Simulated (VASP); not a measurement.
Computed with r2SCAN meta-GGA, VASP's PBE PAW potentials (set 64) (plane waves; VASP 6.6.1).

Input for VASP

**KPOINTS**
```
Automatic
0
G
7 7 2
```

INCAR:
```
PREC = Accurate
METAGGA = R2SCAN
LWAVE = F
LMIXTAU = T
LASPH = T
ALGO = Normal
NSW = 60   # most ionic steps
LMAXMIX = 4   # l cut-off of mixed one-centre charges
NELM = 100
SIGMA = 0.05
ISIF = 3   # ions, shape and volume
EDIFFG = -0.02
SYSTEM = GaS
ISMEAR = 0   # Gaussian
IBRION = 2   # conjugate gradients
LCHARG = F
EDIFF = 1E-6
LREAL = F   # projection in real space or not
ENCUT = 400   # plane-wave cut-off (eV)
```

POSCAR:
```
GaS
1
    3.5738341203     0.0000000000     0.0000000000
   -1.7869170601     3.0950313514     0.0000000000
   -0.0000000000     0.0000000000    16.0049512509
Ga S
4 4
Direct
  0.3333330000   0.6666670000   0.3259962852
  0.6666670000   0.3333330000   0.6740037148
  0.6666670000   0.3333330000   0.8259962852
  0.3333330000   0.6666670000   0.1740037148
  0.3333330000   0.6666670000   0.8934431416
  0.6666670000   0.3333330000   0.1065568584
  0.6666670000   0.3333330000   0.3934431416
  0.3333330000   0.6666670000   0.6065568584
```

POTCAR, in this order: Ga_d S (PBE.64 set). Program: vasp_std.

Output of the run:

OSZICAR:
```
       N       E                     dE             d eps       ncg     rms          rms(c)
DAV:   1     0.647869130944E+03    0.64787E+03   -0.31370E+04  1552   0.217E+03
DAV:   2     0.270097641457E+02   -0.62086E+03   -0.60282E+03  1591   0.583E+02
DAV:   3    -0.864615003730E+02   -0.11347E+03   -0.10937E+03  1748   0.178E+02
DAV:   4    -0.944521479081E+02   -0.79906E+01   -0.79462E+01  1819   0.494E+01
DAV:   5    -0.947175465675E+02   -0.26540E+00   -0.26490E+00  2051   0.871E+00    0.137E+01
DAV:   6    -0.912676375253E+02    0.34499E+01   -0.26096E+00  2054   0.230E+01    0.904E+00
DAV:   7    -0.837412098612E+02    0.75264E+01   -0.15919E+00  1569   0.631E+00    0.209E+00
DAV:   8    -0.890543131278E+02   -0.53131E+01   -0.17775E+00  1545   0.609E+00    0.167E+00
DAV:   9    -0.878776900048E+02    0.11766E+01   -0.12368E-01  1705   0.244E+00    0.160E+00
DAV:  10    -0.870328555983E+02    0.84483E+00   -0.47244E-02  1842   0.127E+00    0.882E-01
DAV:  11    -0.845859779167E+02    0.24469E+01   -0.41660E-01  1470   0.360E+00    0.570E-01
DAV:  12    -0.841262276279E+02    0.45975E+00   -0.70948E-02  1638   0.169E+00    0.323E-01
DAV:  13    -0.842163001143E+02   -0.90072E-01   -0.16564E-02  1669   0.113E+00    0.236E-01
DAV:  14    -0.838685801681E+02    0.34772E+00   -0.81231E-02  1495   0.170E+00    0.181E-01
DAV:  15    -0.839056570239E+02   -0.37077E-01   -0.36217E-03  1795   0.369E-01    0.241E-01
DAV:  16    -0.837827738928E+02    0.12288E+00   -0.77713E-03  1515   0.523E-01    0.307E-01
DAV:  17    -0.837953147768E+02   -0.12541E-01   -0.56731E-02  1460   0.129E+00    0.325E-01
DAV:  18    -0.837153927062E+02    0.79922E-01   -0.13166E-01  1445   0.187E+00    0.318E-01
DAV:  19    -0.836964154673E+02    0.18977E-01   -0.66130E-03  1880   0.413E-01    0.361E-01
DAV:  20    -0.838521539440E+02   -0.15574E+00   -0.52625E-02  1455   0.113E+00    0.338E-01
DAV:  21    -0.839246379291E+02   -0.72484E-01   -0.16751E-02  1516   0.801E-01    0.295E-01
DAV:  22    -0.839253088919E+02   -0.67096E-03   -0.39886E-04  1825   0.103E-01    0.293E-01
DAV:  23    -0.839237185776E+02    0.15903E-02   -0.64876E-04  1535   0.146E-01    0.288E-01
DAV:  24    -0.839145819193E+02    0.91367E-02   -0.21047E-03  1501   0.371E-01    0.296E-01
DAV:  25    -0.839929420229E+02   -0.78360E-01   -0.32118E-02  1450   0.955E-01    0.119E-01
DAV:  26    -0.839933829450E+02   -0.44092E-03   -0.12478E-03  1915   0.194E-01    0.208E-01
DAV:  27    -0.839933069861E+02    0.75959E-04   -0.14958E-04  1667   0.972E-02    0.185E-01
DAV:  28    -0.839933881232E+02   -0.81137E-04   -0.41345E-05  1577   0.403E-02    0.153E-01
DAV:  29    -0.839933219019E+02    0.66221E-04   -0.17709E-04  1558   0.746E-02    0.605E-02
DAV:  30    -0.839930920421E+02    0.22986E-03   -0.11902E-04  1672   0.708E-02    0.109E-01
DAV:  31    -0.839933334526E+02   -0.24141E-03   -0.74163E-05  1749   0.673E-02    0.767E-02
DAV:  32    -0.839933626626E+02   -0.29210E-04   -0.84364E-05  1968   0.659E-02    0.335E-02
DAV:  33    -0.839933667836E+02   -0.41210E-05   -0.43205E-05  1540   0.383E-02    0.275E-02
DAV:  34    -0.839933560516E+02    0.10732E-04   -0.15853E-06  1251   0.847E-03    0.324E-02
DAV:  35    -0.839933782467E+02   -0.22195E-04   -0.24293E-06  1151   0.870E-03    0.379E-02
DAV:  36    -0.839933964700E+02   -0.18223E-04   -0.30437E-05  1282   0.245E-02    0.369E-02
DAV:  37    -0.839934007765E+02   -0.43065E-05   -0.12819E-05  1591   0.189E-02    0.291E-02
DAV:  38    -0.839933974834E+02    0.32931E-05   -0.14406E-06  1088   0.691E-03    0.237E-02
DAV:  39    -0.839934018089E+02   -0.43255E-05   -0.18016E-06  1119   0.101E-02    0.783E-03
DAV:  40    -0.839934026814E+02   -0.87245E-06   -0.15352E-06  1042   0.103E-02
   1 F= -.83993403E+02 E0= -.83993403E+02  d E =-.839934E+02
       N       E                     dE             d eps       ncg     rms          rms(c)
DAV:   1    -0.840303470753E+02   -0.36945E-01   -0.89064E-01  2006   0.105E+01    0.130E+00
DAV:   2    -0.839998988886E+02    0.30448E-01   -0.13432E-01  1913   0.467E+00    0.631E-01
DAV:   3    -0.839975331213E+02    0.23658E-02   -0.20779E-02  2473   0.109E+00    0.266E-01
DAV:   4    -0.839954808449E+02    0.20523E-02   -0.31436E-03  2185   0.406E-01    0.931E-02
DAV:   5    -0.839964844708E+02   -0.10036E-02   -0.10684E-03  1558   0.213E-01    0.918E-02
DAV:   6    -0.839966858585E+02   -0.20139E-03   -0.30324E-04  2097   0.143E-01    0.329E-02
DAV:   7    -0.839969342390E+02   -0.24838E-03   -0.22680E-04  1530   0.127E-01    0.436E-02
DAV:   8    -0.839970560426E+02   -0.12180E-03   -0.50564E-05  1581   0.507E-02    0.205E-02
DAV:   9    -0.839970588652E+02   -0.28226E-05   -0.21289E-05  1582   0.324E-02    0.755E-03
DAV:  10    -0.839971022990E+02   -0.43434E-04   -0.92508E-06  1313   0.216E-02    0.258E-03
DAV:  11    -0.839971023910E+02   -0.91966E-07   -0.91949E-07  1199   0.621E-03
   2 F= -.83997102E+02 E0= -.83997102E+02  d E =-.369971E-02
       N       E                     dE             d eps       ncg     rms          rms(c)
DAV:   1    -0.839982498934E+02   -0.11476E-02   -0.28199E-02  2006   0.185E+00    0.233E-01
DAV:   2    -0.839972132867E+02    0.10366E-02   -0.42553E-03  1892   0.855E-01    0.115E-01
DAV:   3    -0.839971376825E+02    0.75604E-04   -0.67004E-04  2465   0.190E-01    0.494E-02
DAV:   4    -0.839970843122E+02    0.53370E-04   -0.98357E-05  2269   0.745E-02    0.162E-02
DAV:   5    -0.839971155029E+02   -0.31191E-04   -0.33627E-05  1593   0.376E-02    0.166E-02
DAV:   6    -0.839971350156E+02   -0.19513E-04   -0.65089E-06  1472   0.223E-02    0.741E-03
DAV:   7    -0.839971362748E+02   -0.12592E-05   -0.65590E-06  1443   0.233E-02    0.788E-03
DAV:   8    -0.839971458766E+02   -0.96017E-05   -0.20364E-06  1121   0.115E-02    0.344E-03
DAV:   9    -0.839971440958E+02    0.17808E-05   -0.88469E-07  1038   0.667E-03    0.192E-03
DAV:  10    -0.839971474645E+02   -0.33687E-05   -0.30507E-07   915   0.414E-03    0.589E-04
DAV:  11    -0.839971471793E+02    0.28518E-06   -0.77384E-08   845   0.238E-03
   3 F= -.83997147E+02 E0= -.83997147E+02  d E =-.374450E-02
       N       E                     dE             d eps       ncg     rms          rms(c)
DAV:   1    -0.839996343500E+02   -0.24869E-02   -0.12465E-01  1929   0.272E+00    0.380E-01
DAV:   2    -0.839980112781E+02    0.16231E-02   -0.14205E-02  1977   0.132E+00    0.172E-01
DAV:   3    -0.839976855906E+02    0.32569E-03   -0.22584E-03  2136   0.272E-01    0.868E-02
DAV:   4    -0.839974835750E+02    0.20202E-03   -0.39578E-04  1856   0.155E-01    0.214E-02
DAV:   5    -0.839975496677E+02   -0.66093E-04   -0.14224E-04  1549   0.864E-02    0.107E-02
DAV:   6    -0.839975685196E+02   -0.18852E-04   -0.28740E-05  1804   0.436E-02    0.324E-03
DAV:   7    -0.839975795057E+02   -0.10986E-04   -0.11448E-05  1444   0.272E-02    0.491E-03
DAV:   8    -0.839975813784E+02   -0.18727E-05   -0.46436E-06  1189   0.147E-02    0.258E-03
DAV:   9    -0.839975849563E+02   -0.35779E-05   -0.28340E-06  1136   0.104E-02    0.108E-03
DAV:  10    -0.839975857222E+02   -0.76595E-06   -0.31814E-07   865   0.421E-03
   4 F= -.83997586E+02 E0= -.83997586E+02  d E =-.438543E-03
       N       E                     dE             d eps       ncg     rms          rms(c)
DAV:   1    -0.839976970192E+02   -0.11206E-03   -0.44166E-03  1918   0.515E-01    0.704E-02
DAV:   2    -0.839976318588E+02    0.65160E-04   -0.51614E-04  1982   0.250E-01    0.324E-02
DAV:   3    -0.839976144834E+02    0.17375E-04   -0.80772E-05  2112   0.514E-02    0.162E-02
DAV:   4    -0.839976031644E+02    0.11319E-04   -0.14588E-05  1816   0.291E-02    0.406E-03
DAV:   5    -0.839976076839E+02   -0.45194E-05   -0.49902E-06  1509   0.162E-02    0.208E-03
DAV:   6    -0.839976074397E+02    0.24419E-06   -0.86161E-07   895   0.834E-03
   5 F= -.83997607E+02 E0= -.83997607E+02  d E =-.460260E-03
```

**OUTCAR**
```
------------------------ aborting loop because EDIFF is reached ----------------------------------------
  FORCE on cell =-STRESS in cart. coord.  units (eV):
  Direction    XX          YY          ZZ          XY          YZ          ZX
  --------------------------------------------------------------------------------------
  Total        0.0337347      0.0337348     -0.0859757      0.0000000      0.0000000     -0.0000000
  in kB        0.3029223      0.3029223     -0.7720218      0.0000000      0.0000000     -0.0000000
  external PRESSURE =      -0.0553924 kB  Pullay stress =       0.0000000 kB
  volume of cell :      178.43
      direct lattice vectors                 reciprocal lattice vectors
     3.590035273  0.000000000 -0.000000000     0.278548795  0.160820211 -0.000000000
    -1.795017637  3.109061964  0.000000000    -0.000000000  0.321640421  0.000000000
     0.000000000  0.000000000 15.985593185     0.000000000 -0.000000000  0.062556327
 POSITION                                       TOTAL-FORCE (eV/Angst)
 -----------------------------------------------------------------------------------
     -0.00000      2.07271      5.21825         0.000000      0.000000     -0.015061
      1.79502      1.03635     10.76735        -0.000000      0.000000      0.015061
      1.79502      1.03635     13.21104        -0.000000     -0.000000     -0.015061
     -0.00000      2.07271      2.77455         0.000000     -0.000000      0.015061
     -0.00000      2.07271     14.27922        -0.000000      0.000000      0.009458
      1.79502      1.03635      1.70638         0.000000     -0.000000     -0.009458
      1.79502      1.03635      6.28642         0.000000      0.000000      0.009458
     -0.00000      2.07271      9.69917         0.000000     -0.000000     -0.009458
 -----------------------------------------------------------------------------------
    total drift:                               -0.000446      0.000515      0.000001
  FREE ENERGIE OF THE ION-ELECTRON SYSTEM (eV)
  ---------------------------------------------------
  free  energy   TOTEN  =       -83.9976074397 eV

  energy  without entropy=      -83.9976074397  energy(sigma->0) =      -83.99760744

 reached required accuracy - stopping structural energy minimisation
```
(Selected blocks of OUTCAR.)

CONTCAR:
```
GaS
   1.00000000000000
     3.5900352733760550    0.0000000000002615   -0.0000000000000000
    -1.7950176366375743    3.1090619644473754    0.0000000000000000
     0.0000000000000000    0.0000000000000000   15.9855931849618411
  Ga              S
     4     4
Direct
     0.3333330000000032    0.6666669999999968    0.3264343588105302
     0.6666669999999968    0.3333330000000032    0.6735656411894698
     0.6666669999999968    0.3333330000000032    0.8264343588105302
     0.3333330000000032    0.6666669999999968    0.1735656411894698
     0.3333330000000032    0.6666669999999968    0.8932553137004939
     0.6666669999999968    0.3333330000000032    0.1067446862995061
     0.6666669999999968    0.3333330000000032    0.3932553137004939
     0.3333330000000032    0.6666669999999968    0.6067446862995061
```

The structure comes from a computed database's GaS entry (P6_3/mmc); how it stands against other phases isn't given here. This run relaxes it. Symmetry was kept, so distortions that lower it aren't found. The start is the result of an earlier pass.
